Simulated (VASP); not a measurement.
All values below come from PBE GGA, VASP's PBE PAW potentials (set 64) (plane waves; VASP).

VASP ran on this input.

INCAR:
```
! general
SYSTEM =HgSe
PREC   =Accurate
ENCUT  =520
LREAL  =.FALSE.   ! projection in real space or not
LASPH  =.TRUE.   ! aspherical one-centre terms

! electronic loop
EDIFF  =1E-6
NELM   =100   ! most electronic steps
ALGO   =Normal
LMAXMIX=6   ! l cut-off of mixed one-centre charges

! smearing
ISMEAR =0   ! Gaussian
SIGMA  =0.05

! functional
GGA    =PE

! ions
ISIF   =2   ! forces and stress, cell fixed

! output
LWAVE  =.FALSE.
LCHARG =.FALSE.
```

**POSCAR**
```
HgSe
1
    0.0000000000     3.1008000000     3.1008000000
    3.1008000000     0.0000000000     3.1008000000
    3.1008000000     3.1008000000     0.0000000000
Hg Se
1 1
Direct
  0.0000000000   0.0000000000   0.0000000000
  0.2500000000   0.2500000000   0.2500000000
```

**KPOINTS**
```
Automatic mesh
0
Gamma
7 7 7
0 0 0
```

POTCAR, in this order: Hg Se_GW (PBE.64 set). Program: vasp_std.

Output of the run:

### OSZICAR
```
       N       E                     dE             d eps       ncg     rms          rms(c)
DAV:   1     0.114921178752E+03    0.11492E+03   -0.88336E+03   528   0.125E+03
DAV:   2     0.700800770088E+00   -0.11422E+03   -0.10810E+03   600   0.283E+02
DAV:   3    -0.432451159146E+01   -0.50253E+01   -0.50035E+01   620   0.598E+01
DAV:   4    -0.438535503717E+01   -0.60843E-01   -0.60832E-01   614   0.569E+00
DAV:   5    -0.438621788409E+01   -0.86285E-03   -0.86282E-03   625   0.486E-01    0.693E+00
DAV:   6    -0.408999904285E+01    0.29622E+00   -0.62229E-01   742   0.120E+01    0.551E+00
DAV:   7    -0.408106485338E+01    0.89342E-02   -0.12855E-01   550   0.297E+00    0.255E+00
DAV:   8    -0.408039338609E+01    0.67147E-03   -0.15818E-02   570   0.180E+00    0.183E-01
DAV:   9    -0.408020317442E+01    0.19021E-03   -0.25918E-03   605   0.801E-01    0.855E-02
DAV:  10    -0.408018368627E+01    0.19488E-04   -0.24577E-04   545   0.237E-01    0.215E-02
DAV:  11    -0.408020144049E+01   -0.17754E-04   -0.84332E-05   545   0.106E-01    0.145E-02
DAV:  12    -0.408019860440E+01    0.28361E-05   -0.11490E-05   575   0.510E-02    0.580E-03
DAV:  13    -0.408019859957E+01    0.48292E-08   -0.23776E-06   535   0.128E-02
   1 F= -.40801986E+01 E0= -.40800862E+01  d E =-.224872E-03
```

### OUTCAR
```
------------------------ aborting loop because EDIFF is reached ----------------------------------------
  FORCE on cell =-STRESS in cart. coord.  units (eV):
  Direction    XX          YY          ZZ          XY          YZ          ZX
  --------------------------------------------------------------------------------------
  Total        0.5609402      0.5609402      0.5609402      0.0000000      0.0000000      0.0000000
  in kB       15.0721733     15.0721733     15.0721733      0.0000000      0.0000000      0.0000000
  external PRESSURE =      15.0721733 kB  Pullay stress =       0.0000000 kB
  volume of cell :       59.63
      direct lattice vectors                 reciprocal lattice vectors
     0.000000000  3.100800000  3.100800000    -0.161248710  0.161248710  0.161248710
     3.100800000  0.000000000  3.100800000     0.161248710 -0.161248710  0.161248710
     3.100800000  3.100800000  0.000000000     0.161248710  0.161248710 -0.161248710
  FREE ENERGIE OF THE ION-ELECTRON SYSTEM (eV)
  ---------------------------------------------------
  free  energy   TOTEN  =        -4.0801985996 eV

  energy  without entropy=       -4.0799737271  energy(sigma->0) =       -4.08008616
```
(Selected blocks of OUTCAR.)

The compound is HgSe in the zinc blende structure. The cell was not relaxed at this level. The run is one of a series of settings (ENCUT = 520, POTCAR Hg Se_GW (PBE.64 set) against the base run), some of them coarse on purpose.
